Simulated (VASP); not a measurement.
Relaxed, unreconstructed slabs of Tc (hcp). These are PBE GGA, VASP's PBE PAW potentials (set 64) (plane waves; VASP) values and carry that method's errors.

Slab and bulk use different k-meshes, so the surface energy is good to a few per cent at best.

Q: Order the faces (001) [8 atoms], (100) [12 atoms] by surface energy, lowest first.

A: (001) [8 atoms] (2.21 J/m²), (100) [12 atoms] (2.60 J/m²)

Q: And what are their work functions?

A: (001) [8 atoms] 4.64 eV, (100) [12 atoms] 4.44 eV.

Runs of the series that failed, ran out of time, didn't relax or are held back are left out, and each face is given by its thickest slab.

The cell is a thin slab with vacuum, built from Tc (hcp).
